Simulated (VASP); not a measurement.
# ScTl (P-6m2) in VASP: single point with PBE

Aim: the single point of ScTl with PBE.

All numbers are computed with VASP 6.6.1; they aren't measurements. Logs are shortened: lines on timing, memory, paths and dates and some standing lists are left out, and cuts for length are marked.

## 1. The crystal as given

The structure is hexagonal, space group P-6m2 (No. 187). The conventional cell has a = 3.361 Å, b = 3.361 Å, c = 5.489 Å, α = 90.00°, β = 90.00°, γ = 120.00°. Around Sc (site symmetry -6m2) lie 6 Sc at 3.36 Å and 6 Tl at 3.36 Å. Around Tl (site symmetry -6m2) lie 6 Tl at 3.36 Å and 6 Sc at 3.36 Å.

The cell was built by a generator and needn't be a form met in nature.

## 2. Single point, PBE

INCAR

```
ALGO = Normal
EDIFF = 1E-6
ENCUT = 520
GGA = PE
ISIF = 2
ISMEAR = 0
LASPH = True
LCHARG = True
LELF = True
LREAL = False
LVHAR = True
LWAVE = False
NBANDS = 19
NELM = 60
PREC = Accurate
SIGMA = 0.1
```

KPOINTS

```
k-points
0
Gamma
  6 6 4
```

POSCAR

```
ScTl
1.0
    3.3613500000      0.0000000000      0.0000000000
   -1.6806800000      2.9110200000      0.0000000000
    0.0000000000      0.0000000000      5.4890900000
Sc Tl
1 1
Direct
    0.3333333300      0.6666666700      0.2500000000
    0.6666666700      0.3333333300      0.7500000000
```

Potentials or basis: VASP PAW PBE potentials, release 64 (Sc_sv, Tl_d).

Launch:

```console
> cat potpaw_PBE.64/Sc_sv/POTCAR potpaw_PBE.64/Tl_d/POTCAR > POTCAR
> mpirun -np 1 vasp_std > vasp.out
```

OUTCAR:

```text
EDIFF = 1E-6
   ENCUT = 520
   GGA = PE
   ISIF = 2
   ISMEAR = 0
   LASPH = True
   LREAL = False
   NELM = 60
   PREC = Accurate

 ion  position               nearest neighbor table
   1  0.333  0.667  0.250-   2 3.36   2 3.36   2 3.36   2 3.36   2 3.36   2 3.36
   2  0.667  0.333  0.750-   1 3.36   1 3.36   1 3.36   1 3.36   1 3.36   1 3.36

  LATTYP: Found a hexagonal cell.
 ALAT       =     3.3613500000
 C/A-ratio  =     1.6330016214

  Lattice vectors:

 A1 = (   3.3613500000,   0.0000000000,   0.0000000000)
 A2 = (  -1.6806800000,   2.9110200000,   0.0000000000)
 A3 = (   0.0000000000,   0.0000000000,   5.4890900000)

Analysis of symmetry for initial positions (statically):
=====================================================================
 Subroutine PRICEL returns:
 Original cell was already a primitive cell.

 Routine SETGRP: Setting up the symmetry group for a
 hexagonal supercell.

 Subroutine GETGRP returns: Found 12 space group operations
 (whereof  6 operations were pure point group operations)
 out of a pool of 24 trial point group operations.

The static configuration has the point symmetry C_3v.
 The point group associated with its full space group is D_3h.

Analysis of symmetry for dynamics (positions and initial velocities):
=====================================================================
 Subroutine PRICEL returns:
 Original cell was already a primitive cell.

 Routine SETGRP: Setting up the symmetry group for a
 hexagonal supercell.

 Subroutine GETGRP returns: Found 12 space group operations
 (whereof  6 operations were pure point group operations)
 out of a pool of 24 trial point group operations.

The dynamic configuration has the point symmetry C_3v.
 The point group associated with its full space group is D_3h.

 Subroutine INISYM returns: Found 12 space group operations
 (whereof  6 operations are pure point group operations),
 and found     1 'primitive' translations

----------------------------------------------------------------------------------------

                                     Primitive cell

  volume of cell :      53.7105

  direct lattice vectors                    reciprocal lattice vectors
     3.361350000  0.000000000  0.000000000     0.297499517  0.171761612  0.000000000
    -1.680680000  2.911020000  0.000000000     0.000000000  0.343522202  0.000000000
     0.000000000  0.000000000  5.489090000     0.000000000  0.000000000  0.182179560

  length of vectors
     3.361350000  3.361357271  5.489090000     0.343522945  0.343522202  0.182179560

  position of ions in fractional coordinates (direct lattice)
     0.333333330  0.666666670  0.250000000
     0.666666670  0.333333330  0.750000000

  ion indices of the primitive-cell ions
   primitive index   ion index
                 1           1
                 2           2

----------------------------------------------------------------------------------------

 KPOINTS: k-points

Automatic generation of k-mesh.
 Grid dimensions read from file:
 generate k-points for:    6    6    4

 Generating k-lattice:

  Cartesian coordinates                     Fractional coordinates (reciprocal lattice)
     0.049583253  0.028626935  0.000000000     0.166666667 -0.000000000  0.000000000
     0.000000000  0.057253700  0.000000000     0.000000000  0.166666667  0.000000000
     0.000000000  0.000000000  0.045544890     0.000000000  0.000000000  0.250000000

  Length of vectors
     0.057253824  0.057253700  0.045544890

  Shift w.r.t. Gamma in fractional coordinates (k-lattice)
     0.000000000  0.000000000  0.000000000

 Subroutine IBZKPT returns following result:
 ===========================================

 Found     21 irreducible k-points:

 Following reciprocal coordinates:
            Coordinates               Weight
  0.000000  0.000000  0.000000      1.000000
  0.166667  0.000000  0.000000      6.000000
  0.333333  0.000000  0.000000      6.000000
  0.500000 -0.000000  0.000000      3.000000
  0.166667  0.166667  0.000000      6.000000
  0.333333  0.166667  0.000000     12.000000
[... 13 lines left out ...]
  0.333333  0.166667  0.500000     12.000000
  0.333333  0.333333  0.500000      2.000000
   k-points           NKPTS =     21   k-points in BZ     NKDIM =     21   number of bands    NBANDS=     19
   number of dos      NEDOS =    301   number of ions     NIONS =      2
   total plane-waves  NPLWV =  32928
   dimension x,y,z NGX =    28 NGY =   28 NGZ =   42
   dimension x,y,z NGXF=    56 NGYF=   56 NGZF=   84
   ions per type =               1   1
   NGX,Y,Z   is equivalent  to a cutoff of  13.85, 13.85, 12.72 a.u.
   NGXF,Y,Z  is equivalent  to a cutoff of  27.70, 27.70, 25.44 a.u.
 SYSTEM =  unknown system
   PREC   = accura    normal or accurate (medium, high low for compatibility)
   ISTART =      0    job   : 0-new  1-cont  2-samecut
   ICHARG =      2    charge: 1-file 2-atom 10-const
   ISPIN  =      1    spin polarized calculation?
   LNONCOLLINEAR =      F non collinear calculations
   LSORBIT =      F    spin-orbit coupling
   LASPH  =      T    aspherical Exc in radial PAW
   ENCUT  =  520.0 eV  38.22 Ry    6.18 a.u.   6.25  6.25 10.21*2*pi/ulx,y,z
   NELM   =     60;   NELMIN=  2; NELMDL= -5     # of ELM steps
   EDIFF  = 0.1E-05   stopping-criterion for ELM
   LREAL  =      F    real-space projection
   EDIFFG = 0.1E-04   stopping-criterion for IOM
   NSW    =      0    number of steps for IOM
   IBRION =     -1    ionic relax: 0-MD 1-quasi-New 2-CG
   NFREE  =      0    steps in history (QN), initial steepest desc. (CG)
   ISIF   =      2    stress and relaxation
   ISYM   =      2    0-nonsym 1-usesym 2-fastsym
   POTIM  = 0.5000    time-step for ionic-motion
   TEBEG  =    0.0;   TEEND  =   0.0 temperature during run
   PSTRESS=    0.0 pullay stress
   NELECT =      24.0000    total number of electrons
   NUPDOWN=      -1.0000    fix difference up-down
   EMIN   =  10.00;   EMAX   =-10.00  energy-range for DOS
   EFERMI =   0.00;   METHOD = LEGACY
   ISMEAR =     0;   SIGMA  =   0.10  broadening in eV -4-tet -1-fermi 0-gaus
   EFERMI_NEDOS =   21; number of points for ismear=-14 and -15
   IALGO  =     38    algorithm
   IMIX   =      4    mixing-type and parameters
     AMIX     =   0.40;   BMIX     =  1.00
     AMIX_MAG =   1.60;   BMIX_MAG =  1.00
  volume/ion in A,a.u.               =      26.86       181.23
  Fermi-wavevector in a.u.,A,eV,Ry     =   1.251581  2.365144 21.312900  1.566454
  Thomas-Fermi vector in A             =   2.385521
   LORBIT       =      0    0 simple, 1 ext, 2 COOP (PROOUT), +10 PAW based schemes
   GGA     = PE    functional components
   LHFCALC =     F    Hartree Fock is set to
   AEXX    =    0.0000 exact exchange contribution
   IVDW    =     0    specifies the selected vdW correction
   LEPSILON=     F    determine dielectric tensor
   LRPA    =     F    only Hartree local field effects (RPA)
 non-spin polarized calculation
 Gauss-broadening in eV      SIGMA  =   0.10
  energy-cutoff  :      520.00
  volume of cell :       53.71
 maximum number of plane-waves:      1456
 NGX is ok and might be reduce to    28
   NGX = 13   NGY = 13   NGZ = 21

 number of electron      23.9999998 magnetization

 Free energy of the ion-electron system (eV)
  ---------------------------------------------------
  ext. energy  EPLUGINS =         0.00000000
  ---------------------------------------------------
  free energy    TOTEN  =        -8.58569761 eV

  energy without entropy =       -8.55706277  energy(sigma->0) =       -8.57138019

 E-fermi :   5.2245     XC(G=0): -10.0272

 val. band max:        5.1828213437   @ k =   0.3333   0.0000   0.0000
 cond. band min:       5.2248777661   @ k =   0.0000   0.0000   0.5000
 fundamental gap:      0.0420564224
 Fermi energy:         5.2244884836

 k-point     1 :       0.0000    0.0000    0.0000
  band No.  band energies     occupation
      1     -44.8306      2.00000
      2     -23.4680      2.00000
      3     -23.3115      2.00000
      4     -23.3115      2.00000
      5      -6.2670      2.00000
      6      -6.1435      2.00000
[... 11 lines left out ...]
     18      15.3319      0.00000
     19      15.3319      0.00000

 k-point     2 :       0.1667    0.0000    0.0000
  band No.  band energies     occupation
      1     -44.8240      2.00000
      2     -23.4601      2.00000
      3     -23.3670      2.00000
      4     -23.3245      2.00000
      5      -6.2397      2.00000
      6      -6.0972      2.00000
[... 11 lines left out ...]
     18      11.5789      0.00000
     19      13.6823      0.00000

 k-point     3 :       0.3333    0.0000    0.0000
  band No.  band energies     occupation
      1     -44.8107      2.00000
      2     -23.4764      2.00000
      3     -23.4444      2.00000
      4     -23.3505      2.00000
      5      -6.3710      2.00000
      6      -6.0607      2.00000
[... 11 lines left out ...]
     18       8.7054      0.00000
     19      11.6820      0.00000

 k-point     4 :       0.5000   -0.0000    0.0000
  band No.  band energies     occupation
      1     -44.8041      2.00000
      2     -23.5302      2.00000
      3     -23.4365      2.00000
      4     -23.3634      2.00000
      5      -6.4406      2.00000
      6      -6.1484      2.00000
[... 11 lines left out ...]
     18       9.2299      0.00000
     19      10.8171      0.00000

 k-point     5 :       0.1667    0.1667    0.0000
  band No.  band energies     occupation
      1     -44.8140      2.00000
      2     -23.4484      2.00000
      3     -23.4388      2.00000
      4     -23.3546      2.00000
      5      -6.2115      2.00000
      6      -6.0715      2.00000
[... 11 lines left out ...]
     18       9.3177      0.00000
     19      10.6038      0.00000
[... 268 lines left out ...]
      2     -23.5299      2.00000
      3     -23.4367      2.00000
      4     -23.3635      2.00000
      5      -6.4361      2.00000
      6      -6.1680      2.00000
[... 11 lines left out ...]
     18      10.1896      0.00000
     19      12.1026      0.00000

 k-point    19 :       0.1667    0.1667    0.5000
  band No.  band energies     occupation
      1     -44.8140      2.00000
      2     -23.4491      2.00000
      3     -23.4386      2.00000
      4     -23.3547      2.00000
      5      -6.2101      2.00000
      6      -6.0656      2.00000
[... 11 lines left out ...]
     18      11.0530      0.00000
     19      12.7274      0.00000

 k-point    20 :       0.3333    0.1667    0.5000
  band No.  band energies     occupation
      1     -44.8041      2.00000
      2     -23.5021      2.00000
      3     -23.4367      2.00000
      4     -23.3920      2.00000
      5      -6.2650      2.00000
      6      -6.1174      2.00000
[... 11 lines left out ...]
     18       9.6829      0.00000
     19      10.6905      0.00000

 k-point    21 :       0.3333    0.3333    0.5000
  band No.  band energies     occupation
      1     -44.8008      2.00000
      2     -23.4644      2.00000
      3     -23.4638      2.00000
      4     -23.4326      2.00000
      5      -6.0505      2.00000
      6      -6.0307      2.00000
[... 11 lines left out ...]
     18       9.2489      0.00000
     19      10.2964      0.00000

------------------------ aborting loop because EDIFF is reached ----------------------------------------

  FORCE on cell =-STRESS in cart. coord.  units (eV):
  Direction    XX          YY          ZZ          XY          YZ          ZX
  --------------------------------------------------------------------------------------
  -------------------------------------------------------------------------------------
  Total       -0.2055130     -0.2055138     -2.7192855      0.0000004      0.0000000      0.0000000
  in kB       -6.1304265     -6.1304497    -81.1159233      0.0000105      0.0000000      0.0000000
  external PRESSURE =     -31.1255999 kB  Pullay stress =       0.0000000 kB

 VOLUME and BASIS-vectors are now :
 -----------------------------------------------------------------------------
  energy-cutoff  :      520.00
  volume of cell :       53.71
      direct lattice vectors                 reciprocal lattice vectors
     3.361350000  0.000000000  0.000000000     0.297499517  0.171761612  0.000000000
    -1.680680000  2.911020000  0.000000000     0.000000000  0.343522202  0.000000000
     0.000000000  0.000000000  5.489090000     0.000000000  0.000000000  0.182179560

 POSITION                                       TOTAL-FORCE (eV/Angst)
 -----------------------------------------------------------------------------------
     -0.00000      1.94068      1.37227        -0.000000      0.000000      0.000000
      1.68067      0.97034      4.11682         0.000000     -0.000000      0.000000
 -----------------------------------------------------------------------------------
    total drift:                               -0.000002     -0.000016      0.000000

  FREE ENERGIE OF THE ION-ELECTRON SYSTEM (eV)
  ---------------------------------------------------
  free  energy   TOTEN  =        -8.5856976071 eV

  energy  without entropy=       -8.5570627738  energy(sigma->0) =       -8.57138019
```

Run time: 24 s. Hardware: 1 thread of AMD EPYC 7R43 (Zen 3), shared host; peak memory 0.14 GiB.

Results:

| Quantity | Value |
| --- | --- |
| Free energy | -8.5857 eV |
| Pressure | -3.1 GPa |
| Band gap on the k mesh | none (metal or under the smearing width) |

Stress tensor (GPa, compression positive):
```
-0.61  0.00  0.00
 0.00 -0.61  0.00
 0.00  0.00 -8.11
```
